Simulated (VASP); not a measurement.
# YbSe (P6_3/mmc) in VASP: single point with PBEsol

Aim: the single point of YbSe with PBEsol.

Program: VASP 6.6.1. These are calculated values, not measurements. Logs are shortened: lines on timing, memory, paths and dates and some standing lists are left out, and cuts for length are marked.

### 1 The cell of the first run

It takes space group P6_3/mmc (No. 194, hexagonal). Conventional cell: a = 4.878 Å, b = 4.878 Å, c = 5.715 Å, α = 90.00°, β = 90.00°, γ = 120.00°. Within 3.7 Å of Yb (site symmetry -6m2) lie 5 Se at 2.82 to 2.86 Å. Within 3.7 Å of Se (site symmetry -6m2) lie 5 Yb at 2.82 to 2.86 Å.

### 2 Single point, PBEsol

INCAR

```
PREC = Accurate ; ENCUT = 520
EDIFF = 1E-6 ; ISMEAR = 0
SIGMA = 0.05 ; LREAL = F
LASPH = T ; NELM = 100
ALGO = Normal ; ISIF = 2
LWAVE = F ; LCHARG = F
GGA = PS ; NBANDS = 38
```

KPOINTS

```
regular mesh
0
Gamma
  8 8 4
```

POSCAR

```
YbSe
1.0
    4.8783167211      0.0000000000      0.0000000000
   -2.4391583605      4.2247462082      0.0000000000
    0.0000000000      0.0000000000      5.7151591103
Yb Se
2 2
Direct
    0.6666666667      0.3333333333      0.0625985606
    0.3333333333      0.6666666667      0.5625985606
    0.6666666667      0.3333333333      0.5626014394
    0.3333333333      0.6666666667      0.0626014394
```

Potentials or basis: VASP PAW PBE potentials, release 64 (Yb, Se).

Run with:

```bash
cat potpaw_PBE.64/Yb/POTCAR potpaw_PBE.64/Se/POTCAR > POTCAR
mpirun -np 1 vasp_std > vasp.out
```

OUTCAR:

```text
PREC = Accurate
   ENCUT = 520
   EDIFF = 1E-6
   ISMEAR = 0
   LREAL = F
   LASPH = T
   NELM = 100
   ISIF = 2
   GGA = PS

 ion  position               nearest neighbor table
   1  0.667  0.333  0.063-   4 2.82   4 2.82   4 2.82   3 2.86   3 2.86
   2  0.333  0.667  0.563-   3 2.82   3 2.82   3 2.82   4 2.86   4 2.86
   3  0.667  0.333  0.563-   2 2.82   2 2.82   2 2.82   1 2.86   1 2.86
   4  0.333  0.667  0.063-   1 2.82   1 2.82   1 2.82   2 2.86   2 2.86

  LATTYP: Found a hexagonal cell.
 ALAT       =     4.8783167211
 C/A-ratio  =     1.1715432673

  Lattice vectors:

 A1 = (   4.8783167211,   0.0000000000,   0.0000000000)
 A2 = (  -2.4391583605,   4.2247462082,   0.0000000000)
 A3 = (   0.0000000000,   0.0000000000,   5.7151591103)

Analysis of symmetry for initial positions (statically):
=====================================================================
 Subroutine PRICEL returns:
 Original cell was already a primitive cell.

 Routine SETGRP: Setting up the symmetry group for a
 hexagonal supercell.

 Subroutine GETGRP returns: Found 24 space group operations
 (whereof  6 operations were pure point group operations)
 out of a pool of 24 trial point group operations.

The static configuration has the point symmetry C_3v.
 The point group associated with its full space group is D_6h.

Analysis of symmetry for dynamics (positions and initial velocities):
=====================================================================
 Subroutine PRICEL returns:
 Original cell was already a primitive cell.

 Routine SETGRP: Setting up the symmetry group for a
 hexagonal supercell.

 Subroutine GETGRP returns: Found 24 space group operations
 (whereof  6 operations were pure point group operations)
 out of a pool of 24 trial point group operations.

The dynamic configuration has the point symmetry C_3v.
 The point group associated with its full space group is D_6h.

 Subroutine INISYM returns: Found 24 space group operations
 (whereof  6 operations are pure point group operations),
 and found     1 'primitive' translations

----------------------------------------------------------------------------------------

                                     Primitive cell

  volume of cell :     117.7874

  direct lattice vectors                    reciprocal lattice vectors
     4.878316721  0.000000000  0.000000000     0.204988740  0.118350304  0.000000000
    -2.439158361  4.224746208  0.000000000     0.000000000  0.236700609  0.000000000
     0.000000000  0.000000000  5.715159110     0.000000000  0.000000000  0.174973256

  length of vectors
     4.878316721  4.878316721  5.715159110     0.236700609  0.236700609  0.174973256

  position of ions in fractional coordinates (direct lattice)
     0.666666667  0.333333333  0.062598561
     0.333333333  0.666666667  0.562598561
     0.666666667  0.333333333  0.562601439
     0.333333333  0.666666667  0.062601439

  ion indices of the primitive-cell ions
   primitive index   ion index
                 1           1
                 2           2
                 3           3
                 4           4

----------------------------------------------------------------------------------------

 KPOINTS: regular mesh

Automatic generation of k-mesh.
 Grid dimensions read from file:
 generate k-points for:    8    8    4

 Generating k-lattice:

  Cartesian coordinates                     Fractional coordinates (reciprocal lattice)
     0.025623593  0.014793788  0.000000000     0.125000000  0.000000000  0.000000000
     0.000000000  0.029587576  0.000000000     0.000000000  0.125000000  0.000000000
     0.000000000  0.000000000  0.043743314     0.000000000  0.000000000  0.250000000

  Length of vectors
     0.029587576  0.029587576  0.043743314

  Shift w.r.t. Gamma in fractional coordinates (k-lattice)
     0.000000000  0.000000000  0.000000000

 Subroutine IBZKPT returns following result:
 ===========================================

 Found     30 irreducible k-points:

 Following reciprocal coordinates:
            Coordinates               Weight
  0.000000  0.000000  0.000000      1.000000
  0.125000  0.000000  0.000000      6.000000
  0.250000  0.000000  0.000000      6.000000
  0.375000  0.000000  0.000000      6.000000
  0.500000  0.000000  0.000000      3.000000
  0.125000  0.125000  0.000000      6.000000
[... 16 lines left out ...]
  0.250000  0.000000  0.500000      6.000000
  0.375000  0.000000  0.500000      6.000000
 [... further k-points ...]
   k-points           NKPTS =     30   k-points in BZ     NKDIM =     30   number of bands    NBANDS=     38
   number of dos      NEDOS =    301   number of ions     NIONS =      4
   total plane-waves  NPLWV =  62208
   dimension x,y,z NGX =    36 NGY =   36 NGZ =   48
   dimension x,y,z NGXF=    72 NGYF=   72 NGZF=   96
   ions per type =               2   2
   NGX,Y,Z   is equivalent  to a cutoff of  12.27, 12.27, 13.96 a.u.
   NGXF,Y,Z  is equivalent  to a cutoff of  24.54, 24.54, 27.93 a.u.
 SYSTEM =  unknown system
   PREC   = accura    normal or accurate (medium, high low for compatibility)
   ISTART =      0    job   : 0-new  1-cont  2-samecut
   ICHARG =      2    charge: 1-file 2-atom 10-const
   ISPIN  =      1    spin polarized calculation?
   LNONCOLLINEAR =      F non collinear calculations
   LSORBIT =      F    spin-orbit coupling
   LASPH  =      T    aspherical Exc in radial PAW
   ENCUT  =  520.0 eV  38.22 Ry    6.18 a.u.   9.07  9.07 10.63*2*pi/ulx,y,z
   NELM   =    100;   NELMIN=  2; NELMDL= -5     # of ELM steps
   EDIFF  = 0.1E-05   stopping-criterion for ELM
   LREAL  =      F    real-space projection
   EDIFFG = 0.1E-04   stopping-criterion for IOM
   NSW    =      0    number of steps for IOM
   IBRION =     -1    ionic relax: 0-MD 1-quasi-New 2-CG
   NFREE  =      0    steps in history (QN), initial steepest desc. (CG)
   ISIF   =      2    stress and relaxation
   ISYM   =      2    0-nonsym 1-usesym 2-fastsym
   POTIM  = 0.5000    time-step for ionic-motion
   TEBEG  =    0.0;   TEEND  =   0.0 temperature during run
   PSTRESS=    0.0 pullay stress
   NELECT =      60.0000    total number of electrons
   NUPDOWN=      -1.0000    fix difference up-down
   EMIN   =  10.00;   EMAX   =-10.00  energy-range for DOS
   EFERMI =   0.00;   METHOD = LEGACY
   ISMEAR =     0;   SIGMA  =   0.05  broadening in eV -4-tet -1-fermi 0-gaus
   EFERMI_NEDOS =   21; number of points for ismear=-14 and -15
   IALGO  =     38    algorithm
   IMIX   =      4    mixing-type and parameters
     AMIX     =   0.40;   BMIX     =  1.00
     AMIX_MAG =   1.60;   BMIX_MAG =  1.00
  volume/ion in A,a.u.               =      29.45       198.72
  Fermi-wavevector in a.u.,A,eV,Ry     =   1.307452  2.470725 23.258201  1.709430
  Thomas-Fermi vector in A             =   2.438185
   LORBIT       =      0    0 simple, 1 ext, 2 COOP (PROOUT), +10 PAW based schemes
   GGA     = PS    functional components
   LHFCALC =     F    Hartree Fock is set to
   AEXX    =    0.0000 exact exchange contribution
   IVDW    =     0    specifies the selected vdW correction
   LEPSILON=     F    determine dielectric tensor
   LRPA    =     F    only Hartree local field effects (RPA)
 non-spin polarized calculation
 Gauss-broadening in eV      SIGMA  =   0.05
  energy-cutoff  :      520.00
  volume of cell :      117.79
 maximum number of plane-waves:      3199
   NGX = 19   NGY = 19   NGZ = 21

 number of electron      60.0000007 magnetization

 Free energy of the ion-electron system (eV)
  ---------------------------------------------------
  ext. energy  EPLUGINS =         0.00000000
  ---------------------------------------------------
  free energy    TOTEN  =       -22.61973654 eV

  energy without entropy =      -22.61852781  energy(sigma->0) =      -22.61913218

 E-fermi :   2.9730     XC(G=0):  -9.3217

 val. band max:        2.9220925877   @ k =   0.1250   0.1250   0.0000
 cond. band min:       2.9934443735   @ k =   0.1250   0.0000   0.0000
 fundamental gap:      0.0713517858
 Fermi energy:         2.9730331686

 k-point     1 :       0.0000    0.0000    0.0000
  band No.  band energies     occupation
      1     -48.7162      2.00000
      2     -48.7098      2.00000
      3     -21.2225      2.00000
      4     -21.1943      2.00000
      5     -21.1943      2.00000
      6     -21.1388      2.00000
[... 30 lines left out ...]
     37       6.9083      0.00000
     38       7.4804      0.00000

 k-point     2 :       0.1250    0.0000    0.0000
  band No.  band energies     occupation
      1     -48.7159      2.00000
      2     -48.7100      2.00000
      3     -21.2175      2.00000
      4     -21.1989      2.00000
      5     -21.1967      2.00000
      6     -21.1461      2.00000
[... 30 lines left out ...]
     37       6.8275      0.00000
     38       7.1370      0.00000

 k-point     3 :       0.2500    0.0000    0.0000
  band No.  band energies     occupation
      1     -48.7152      2.00000
      2     -48.7105      2.00000
      3     -21.2098      2.00000
      4     -21.2036      2.00000
      5     -21.2023      2.00000
      6     -21.1638      2.00000
[... 30 lines left out ...]
     37       6.6166      0.00000
     38       6.9278      0.00000

 k-point     4 :       0.3750    0.0000    0.0000
  band No.  band energies     occupation
      1     -48.7144      2.00000
      2     -48.7112      2.00000
      3     -21.2203      2.00000
      4     -21.2076      2.00000
      5     -21.1850      2.00000
      6     -21.1816      2.00000
[... 30 lines left out ...]
     37       6.6869      0.00000
     38       6.9317      0.00000
[... 703 lines left out ...]
      4     -21.1994      2.00000
      5     -21.1674      2.00000
      6     -21.1674      2.00000
[... 30 lines left out ...]
     37       7.1684      0.00000
     38       7.1684      0.00000

 k-point    23 :       0.2500    0.0000    0.5000
  band No.  band energies     occupation
      1     -48.7129      2.00000
      2     -48.7129      2.00000
      3     -21.2322      2.00000
      4     -21.2322      2.00000
      5     -21.1699      2.00000
      6     -21.1699      2.00000
[... 30 lines left out ...]
     37       7.0256      0.00000
     38       7.0256      0.00000

 k-point    24 :       0.3750    0.0000    0.5000
  band No.  band energies     occupation
      1     -48.7128      2.00000
      2     -48.7128      2.00000
      3     -21.2567      2.00000
      4     -21.2567      2.00000
      5     -21.1724      2.00000
      6     -21.1724      2.00000
[... 30 lines left out ...]
     37       7.0985      0.00000
     38       7.0986      0.00000

 [... further k-points ...]
[... 5 lines left out ...]
  --------------------------------------------------------------------------------------
  -------------------------------------------------------------------------------------
  Total        0.8196454      0.8196454      0.7636945      0.0000000      0.0000000      0.0000000
  in kB       11.1490448     11.1490448     10.3879850      0.0000000      0.0000000      0.0000000
  external PRESSURE =      10.8953582 kB  Pullay stress =       0.0000000 kB

 VOLUME and BASIS-vectors are now :
 -----------------------------------------------------------------------------
  energy-cutoff  :      520.00
  volume of cell :      117.79
      direct lattice vectors                 reciprocal lattice vectors
     4.878316721  0.000000000  0.000000000     0.204988740  0.118350304  0.000000000
    -2.439158361  4.224746208  0.000000000     0.000000000  0.236700609  0.000000000
     0.000000000  0.000000000  5.715159110     0.000000000  0.000000000  0.174973256

 POSITION                                       TOTAL-FORCE (eV/Angst)
 -----------------------------------------------------------------------------------
      2.43916      1.40825      0.35776         0.000000     -0.000000      0.000000
     -0.00000      2.81650      3.21534         0.000000      0.000000     -0.000000
      2.43916      1.40825      3.21536        -0.000000      0.000000     -0.000000
     -0.00000      2.81650      0.35778         0.000000     -0.000000     -0.000000
 -----------------------------------------------------------------------------------
    total drift:                                0.000000     -0.000000     -0.006263

  FREE ENERGIE OF THE ION-ELECTRON SYSTEM (eV)
  ---------------------------------------------------
  free  energy   TOTEN  =       -22.6197365432 eV

  energy  without entropy=      -22.6185278148  energy(sigma->0) =      -22.61913218
```

It took 6 min on 1 thread of Intel Xeon Platinum 8488C (Sapphire Rapids), shared host; peak memory 0.32 GiB.

What came out:

* Free energy: -22.6197 eV
* Pressure: 1.1 GPa
* Band gap on the k mesh: zero (bands 30 and 31 overlap by 0.16 eV)

Levels at points of the mesh, in eV from the Fermi level:
| k point | band 26 | band 27 | band 28 | band 29 | band 30 | band 31 | band 32 | band 33 | band 34 | band 35 |
| --- | --- | --- | --- | --- | --- | --- | --- | --- | --- | --- |
| (0.00, 0.00, 0.00) | -0.23 | -0.22 | -0.17 | -0.17 | 0.08 | 0.25 | 1.30 | 1.30 | 2.21 | 2.58 |
| (0.50, 0.00, 0.00) | -0.23 | -0.21 | -0.18 | -0.16 | -0.08 | 0.57 | 0.87 | 1.56 | 2.44 | 2.82 |
| (0.00, 0.00, 0.50) | -0.23 | -0.21 | -0.21 | -0.21 | -0.21 | 1.42 | 1.42 | 3.42 | 3.42 | 3.42 |
| (0.50, 0.00, 0.50) | -0.24 | -0.20 | -0.20 | -0.19 | -0.19 | 1.30 | 1.30 | 2.95 | 2.95 | 3.80 |

Caveat: the PAW data sets were made with another functional, which shifts forces and pressure a little; spin-orbit coupling is left out, which moves the levels of the heavy elements. With open d or f shells a metallic result of PBEsol can be an artefact of self-interaction; +U or a hybrid may open a gap.

The gap in the log of VASP goes by the Fermi energy; the results here count the filled bands.